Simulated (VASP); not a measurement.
# ZrPbO3 (I4/mcm) in VASP: single point with LDA

Aim: the single point of ZrPbO3 with LDA.

Program: VASP 6.6.1. These are calculated values, not measurements. Logs are shortened: lines on timing, memory, paths and dates and some standing lists are left out, and cuts for length are marked.

## (1) The cell of the first run

The structure is tetragonal, space group I4/mcm (No. 140). Conventional cell: a = 5.720 Å, b = 5.720 Å, c = 8.303 Å, α = 90.00°, β = 90.00°, γ = 90.00°. Within 3.4 Å of Pb (site symmetry -42m) lie 12 O at 2.59 to 3.24 Å. Within 2.7 Å of Zr (site symmetry 4/m) lie 6 O at 2.08 Å. Within 2.7 Å of O (site symmetry m2m) lie 2 Zr at 2.08 Å and 2 Pb at 2.59 Å. O (site symmetry 422) has 2 Zr at 2.08 Å within 2.7 Å.

## (2) Single point, LDA

Contents of INCAR:

```
PREC     = Accurate       # precision mode
ENCUT    = 520            # plane-wave cutoff, eV
EDIFF    = 1E-6           # SCF threshold, eV
ISMEAR   = 0              # smearing method
SIGMA    = 0.01           # smearing width, eV
LREAL    = False          # projectors in reciprocal space
LASPH    = True           # aspherical terms in the spheres
NELM     = 100            # most SCF steps
ALGO     = Normal         # electronic algorithm
ISIF     = 2              # what is computed and relaxed
LWAVE    = False          # write WAVECAR
LCHARG   = True           # write CHGCAR
LELF     = True           # ELF
LVHAR    = True         
NBANDS   = 55             # bands
```

Contents of KPOINTS:

```
regular mesh
0
Gamma
  8 8 8
```

Contents of POSCAR:

```
ZrPbO3
1.0
    4.0448631810      4.1517477486      0.0000000000
    4.0448631810      0.0000000000      4.0448631810
    4.0448631810      0.0000000000     -4.0448631810
Pb Zr O
2 2 6
Direct
    0.0000000000      0.0000000000      0.0000000000
    0.0000000000      0.5000000000      0.5000000000
    0.5000000000      0.2500000000      0.7500000000
    0.5000000000      0.7500000000      0.2500000000
    0.5000000000      0.0580850816      0.0580850816
    0.5000000000      0.4419149184      0.4419149184
    0.0000000000      0.5000000000      0.0000000000
    0.0000000000      0.0000000000      0.5000000000
    0.5000000000     -0.0580850816      0.5580850816
    0.5000000000      0.5580850816     -0.0580850816
```

Potentials or basis: VASP PAW LDA potentials, release 64 (Pb_d, Zr_sv, O).

Command:

```console
cat potpaw_LDA.64/Pb_d/POTCAR potpaw_LDA.64/Zr_sv/POTCAR potpaw_LDA.64/O/POTCAR > POTCAR
mpirun -np 1 vasp_std > vasp.out
```

OUTCAR:

```text
PREC = Accurate
   ENCUT = 520
   EDIFF = 1E-6
   ISMEAR = 0
   LREAL = False
   LASPH = True
   NELM = 100
   ISIF = 2

 ion  position               nearest neighbor table
   1  0.000  0.000  0.000-   9 2.59  10 2.59   5 2.59   6 2.59   8 2.86   7 2.86   7 2.86   8 2.86
                             3 3.53   4 3.53   4 3.53   3 3.53   3 3.53   4 3.53   4 3.53   3 3.53
   2  0.000  0.500  0.500-   5 2.59   6 2.59   9 2.59  10 2.59   7 2.86   8 2.86   7 2.86   8 2.86
                             4 3.53   4 3.53   3 3.53   4 3.53   3 3.53   4 3.53   3 3.53   3 3.53
   3  0.500  0.250  0.750-   8 2.08   7 2.08   5 2.08   9 2.08  10 2.08   6 2.08   1 3.53   1 3.53
                             2 3.53   1 3.53   2 3.53   1 3.53   2 3.53   2 3.53
   4  0.500  0.750  0.250-   7 2.08   8 2.08   5 2.08   9 2.08  10 2.08   6 2.08   1 3.53   2 3.53
                             1 3.53   2 3.53   1 3.53   1 3.53   2 3.53   2 3.53
   5  0.500  0.058  0.058-   3 2.08   4 2.08   1 2.59   2 2.59
   6  0.500  0.442  0.442-   3 2.08   4 2.08   1 2.59   2 2.59
   7  0.000  0.500  0.000-   3 2.08   4 2.08   1 2.86   2 2.86   1 2.86   2 2.86
   8  0.000  0.000  0.500-   4 2.08   3 2.08   1 2.86   1 2.86   2 2.86   2 2.86
   9  0.500  0.942  0.558-   3 2.08   4 2.08   2 2.59   1 2.59
  10  0.500  0.558  0.942-   3 2.08   4 2.08   2 2.59   1 2.59

  LATTYP: Found a body centered tetragonal cell.
 ALAT       =     5.7203003685
 C/A-ratio  =     1.4515838264

  Lattice vectors:

 A1 = (   0.0000000000,  -4.1517477486,   4.0448631810)
 A2 = (   0.0000000000,  -4.1517477486,  -4.0448631810)
 A3 = (   4.0448631810,   4.1517477486,   0.0000000000)

Analysis of symmetry for initial positions (statically):
=====================================================================
 Subroutine PRICEL returns:
 Original cell was already a primitive cell.

 Routine SETGRP: Setting up the symmetry group for a
 body centered tetragonal supercell.

 Subroutine GETGRP returns: Found 16 space group operations
 (whereof  8 operations were pure point group operations)
 out of a pool of 16 trial point group operations.

The static configuration has the point symmetry D_2d.
 The point group associated with its full space group is D_4h.

Analysis of symmetry for dynamics (positions and initial velocities):
=====================================================================
 Subroutine PRICEL returns:
 Original cell was already a primitive cell.

 Routine SETGRP: Setting up the symmetry group for a
 body centered tetragonal supercell.

 Subroutine GETGRP returns: Found 16 space group operations
 (whereof  8 operations were pure point group operations)
 out of a pool of 16 trial point group operations.

The dynamic configuration has the point symmetry D_2d.
 The point group associated with its full space group is D_4h.

 Subroutine INISYM returns: Found 16 space group operations
 (whereof  8 operations are pure point group operations),
 and found     1 'primitive' translations

----------------------------------------------------------------------------------------

                                     Primitive cell

  volume of cell :     135.8528

  direct lattice vectors                    reciprocal lattice vectors
     4.044863181  4.151747749  0.000000000     0.000000000  0.240862418  0.000000000
     4.044863181  0.000000000  4.044863181     0.123613575 -0.120431209  0.123613575
     4.044863181  0.000000000 -4.044863181     0.123613575 -0.120431209 -0.123613575

  length of vectors
     5.796371927  5.720300369  5.720300369     0.240862418  0.212283556  0.212283556

  position of ions in fractional coordinates (direct lattice)
     0.000000000  0.000000000  0.000000000
     0.000000000  0.500000000  0.500000000
     0.500000000  0.250000000  0.750000000
     0.500000000  0.750000000  0.250000000
     0.500000000  0.058085082  0.058085082
     0.500000000  0.441914918  0.441914918
     0.000000000  0.500000000  0.000000000
     0.000000000  0.000000000  0.500000000
     0.500000000  0.941914918  0.558085082
     0.500000000  0.558085082  0.941914918

  ion indices of the primitive-cell ions
   primitive index   ion index
                 1           1
                 2           2
                 3           3
                 4           4
                 5           5
                 6           6
                 7           7
                 8           8
                 9           9
                10          10

----------------------------------------------------------------------------------------

 KPOINTS: regular mesh

Automatic generation of k-mesh.
 Grid dimensions read from file:
 generate k-points for:    8    8    8

 Generating k-lattice:

  Cartesian coordinates                     Fractional coordinates (reciprocal lattice)
     0.000000000  0.030107802  0.000000000     0.125000000  0.000000000  0.000000000
     0.015451697 -0.015053901  0.015451697     0.000000000  0.125000000  0.000000000
     0.015451697 -0.015053901 -0.015451697     0.000000000  0.000000000  0.125000000

  Length of vectors
     0.030107802  0.026535444  0.026535444

  Shift w.r.t. Gamma in fractional coordinates (k-lattice)
     0.000000000  0.000000000  0.000000000

 Subroutine IBZKPT returns following result:
 ===========================================

 Found     59 irreducible k-points:

 Following reciprocal coordinates:
            Coordinates               Weight
  0.000000  0.000000  0.000000      1.000000
  0.125000  0.000000  0.000000      2.000000
  0.250000  0.000000  0.000000      2.000000
  0.375000  0.000000  0.000000      2.000000
  0.500000  0.000000  0.000000      1.000000
  0.000000  0.125000  0.000000      8.000000
[... 16 lines left out ...]
  0.125000  0.125000  0.125000      4.000000
  0.375000  0.125000  0.125000      8.000000
 [... further k-points ...]
   k-points           NKPTS =     59   k-points in BZ     NKDIM =     59   number of bands    NBANDS=     55
   number of dos      NEDOS =    301   number of ions     NIONS =     10
   total plane-waves  NPLWV = 110592
   dimension x,y,z NGX =    48 NGY =   48 NGZ =   48
   dimension x,y,z NGXF=    96 NGYF=   96 NGZF=   96
   ions per type =               2   2   6
   NGX,Y,Z   is equivalent  to a cutoff of  13.77, 13.95, 13.95 a.u.
   NGXF,Y,Z  is equivalent  to a cutoff of  27.53, 27.90, 27.90 a.u.
 SYSTEM =  unknown system
   PREC   = accura    normal or accurate (medium, high low for compatibility)
   ISTART =      0    job   : 0-new  1-cont  2-samecut
   ICHARG =      2    charge: 1-file 2-atom 10-const
   ISPIN  =      1    spin polarized calculation?
   LNONCOLLINEAR =      F non collinear calculations
   LSORBIT =      F    spin-orbit coupling
   LASPH  =      T    aspherical Exc in radial PAW
   ENCUT  =  520.0 eV  38.22 Ry    6.18 a.u.  10.78 10.64 10.64*2*pi/ulx,y,z
   NELM   =    100;   NELMIN=  2; NELMDL= -5     # of ELM steps
   EDIFF  = 0.1E-05   stopping-criterion for ELM
   LREAL  =      F    real-space projection
   EDIFFG = 0.1E-04   stopping-criterion for IOM
   NSW    =      0    number of steps for IOM
   IBRION =     -1    ionic relax: 0-MD 1-quasi-New 2-CG
   NFREE  =      0    steps in history (QN), initial steepest desc. (CG)
   ISIF   =      2    stress and relaxation
   ISYM   =      2    0-nonsym 1-usesym 2-fastsym
   POTIM  = 0.5000    time-step for ionic-motion
   TEBEG  =    0.0;   TEEND  =   0.0 temperature during run
   PSTRESS=    0.0 pullay stress
   NELECT =      88.0000    total number of electrons
   NUPDOWN=      -1.0000    fix difference up-down
   EMIN   =  10.00;   EMAX   =-10.00  energy-range for DOS
   EFERMI =   0.00;   METHOD = LEGACY
   ISMEAR =     0;   SIGMA  =   0.01  broadening in eV -4-tet -1-fermi 0-gaus
   EFERMI_NEDOS =   21; number of points for ismear=-14 and -15
   IALGO  =     38    algorithm
   IMIX   =      4    mixing-type and parameters
     AMIX     =   0.40;   BMIX     =  1.00
     AMIX_MAG =   1.60;   BMIX_MAG =  1.00
  volume/ion in A,a.u.               =      13.59        91.68
  Fermi-wavevector in a.u.,A,eV,Ry     =   1.416488  2.676774 27.299243  2.006438
  Thomas-Fermi vector in A             =   2.537817
   LORBIT       =      0    0 simple, 1 ext, 2 COOP (PROOUT), +10 PAW based schemes
   GGA     = CA    functional components
   LHFCALC =     F    Hartree Fock is set to
   AEXX    =    0.0000 exact exchange contribution
   IVDW    =     0    specifies the selected vdW correction
   LEPSILON=     F    determine dielectric tensor
   LRPA    =     F    only Hartree local field effects (RPA)
 non-spin polarized calculation
 Gauss-broadening in eV      SIGMA  =   0.01
  energy-cutoff  :      520.00
  volume of cell :      135.85
 maximum number of plane-waves:      3687
 NGX is ok and might be reduce to    48
   NGX = 21   NGY = 21   NGZ = 21

 number of electron      88.0000006 magnetization

 Free energy of the ion-electron system (eV)
  ---------------------------------------------------
  ext. energy  EPLUGINS =         0.00000000
  ---------------------------------------------------
  free energy    TOTEN  =       -86.76472467 eV

  energy without entropy =      -86.76472467  energy(sigma->0) =      -86.76472467

 E-fermi :   6.2802     XC(G=0): -11.7331

 val. band max:        6.2253584370   @ k =   0.5000   0.0000   0.0000
 cond. band min:       8.2083282661   @ k =   0.0000   0.5000   0.5000
 fundamental gap:      1.9829698291
 Fermi energy:         6.2802454409

 k-point     1 :       0.0000    0.0000    0.0000
  band No.  band energies     occupation
      1     -40.9778      2.00000
      2     -40.9632      2.00000
      3     -19.6262      2.00000
      4     -19.6096      2.00000
      5     -19.6096      2.00000
      6     -19.3594      2.00000
[... 47 lines left out ...]
     54      12.6725      0.00000
     55      12.8314      0.00000

 k-point     2 :       0.1250    0.0000    0.0000
  band No.  band energies     occupation
      1     -40.9772      2.00000
      2     -40.9637      2.00000
      3     -19.6106      2.00000
      4     -19.6106      2.00000
      5     -19.5867      2.00000
      6     -19.4044      2.00000
[... 47 lines left out ...]
     54      12.6420      0.00000
     55      12.7399      0.00000

 k-point     3 :       0.2500    0.0000    0.0000
  band No.  band energies     occupation
      1     -40.9757      2.00000
      2     -40.9652      2.00000
      3     -19.6132      2.00000
      4     -19.6132      2.00000
      5     -19.5094      2.00000
      6     -19.4884      2.00000
[... 1152 lines left out ...]
 k-point    23 :       0.1250    0.1250    0.1250
  band No.  band energies     occupation
      1     -40.9770      2.00000
      2     -40.9639      2.00000
      3     -19.6275      2.00000
      4     -19.6115      2.00000
      5     -19.5672      2.00000
      6     -19.3692      2.00000
[... 47 lines left out ...]
     54      12.5595      0.00000
     55      12.6035      0.00000

 k-point    24 :       0.3750    0.1250    0.1250
  band No.  band energies     occupation
      1     -40.9750      2.00000
      2     -40.9659      2.00000
      3     -19.6154      2.00000
      4     -19.5708      2.00000
      5     -19.5077      2.00000
      6     -19.4898      2.00000
[... 47 lines left out ...]
     54      12.2172      0.00000
     55      12.4776      0.00000

 [... further k-points ...]

------------------------ aborting loop because EDIFF is reached ----------------------------------------

  FORCE on cell =-STRESS in cart. coord.  units (eV):
  Direction    XX          YY          ZZ          XY          YZ          ZX
  --------------------------------------------------------------------------------------
  -------------------------------------------------------------------------------------
  Total        0.4528816      0.5273413      0.4528816      0.0000000      0.0000000      0.0000000
  in kB        5.3410501      6.2191888      5.3410501      0.0000000      0.0000000      0.0000000
  external PRESSURE =       5.6337630 kB  Pullay stress =       0.0000000 kB

 VOLUME and BASIS-vectors are now :
 -----------------------------------------------------------------------------
  energy-cutoff  :      520.00
  volume of cell :      135.85
      direct lattice vectors                 reciprocal lattice vectors
     4.044863181  4.151747749  0.000000000     0.000000000  0.240862418  0.000000000
     4.044863181  0.000000000  4.044863181     0.123613575 -0.120431209  0.123613575
     4.044863181  0.000000000 -4.044863181     0.123613575 -0.120431209 -0.123613575

 POSITION                                       TOTAL-FORCE (eV/Angst)
 -----------------------------------------------------------------------------------
      0.00000      0.00000      0.00000         0.000000      0.000000      0.000000
      4.04486      0.00000      0.00000         0.000000      0.000000      0.000000
      6.06729      2.07587     -2.02243         0.000000      0.000000      0.000000
      6.06729      2.07587      2.02243         0.000000      0.000000      0.000000
      2.49232      2.07587      0.00000         0.011688      0.000000      0.000000
      5.59740      2.07587      0.00000        -0.011688      0.000000      0.000000
      2.02243      0.00000      2.02243         0.000000     -0.000000      0.000000
      2.02243      0.00000     -2.02243         0.000000     -0.000000      0.000000
      8.08973      2.07587      1.55254         0.000000      0.000000     -0.011688
      8.08973      2.07587     -1.55254         0.000000      0.000000      0.011688
 -----------------------------------------------------------------------------------
    total drift:                                0.000000      0.000000     -0.000000

  FREE ENERGIE OF THE ION-ELECTRON SYSTEM (eV)
  ---------------------------------------------------
  free  energy   TOTEN  =       -86.7647246670 eV

  energy  without entropy=      -86.7647246670  energy(sigma->0) =      -86.76472467
```

Wall time 5.9 min (1 thread of Intel Xeon 6975P-C (Granite Rapids), shared host); peak memory 0.49 GiB.

Results:

```
Free energy            : -86.7647 eV
Pressure               : 0.6 GPa
Largest force          : 0.012 eV/Å
Band gap on the k mesh : 1.98 eV, indirect (least direct gap 2.18 eV)
```

Forces on the atoms (eV/Å):
```
Pb   0.000  0.000  0.000
Pb   0.000  0.000  0.000
Zr   0.000  0.000  0.000
Zr   0.000  0.000  0.000
O    0.012  0.000  0.000
O   -0.012  0.000  0.000
O    0.000  0.000  0.000
O    0.000  0.000  0.000
O    0.000  0.000 -0.012
O    0.000  0.000  0.012
```

Stress tensor (GPa, compression positive):
```
0.53 0.00 0.00
0.00 0.62 0.00
0.00 0.00 0.53
```

Levels at points of the mesh, in eV from the valence-band top:
```tsv
k point	band 40	band 41	band 42	band 43	band 44	band 45	band 46	band 47	band 48	band 49
(0.00, 0.00, 0.00)	-0.97	-0.96	-0.92	-0.85	-0.85	3.06	3.06	3.43	5.54	5.57
(0.50, 0.00, 0.00)	-1.60	-1.49	-1.00	-1.00	0.00	3.44	3.73	4.04	4.04	4.28
(0.00, 0.50, 0.00)	-1.55	-1.39	-1.39	-0.85	-0.85	3.01	3.01	4.69	4.69	4.85
(0.00, 0.50, 0.50)	-1.39	-1.22	-1.09	-0.69	-0.19	1.98	3.06	3.90	4.36	4.49
```

Caveat: spin-orbit coupling is left out, which moves the levels of the heavy elements.
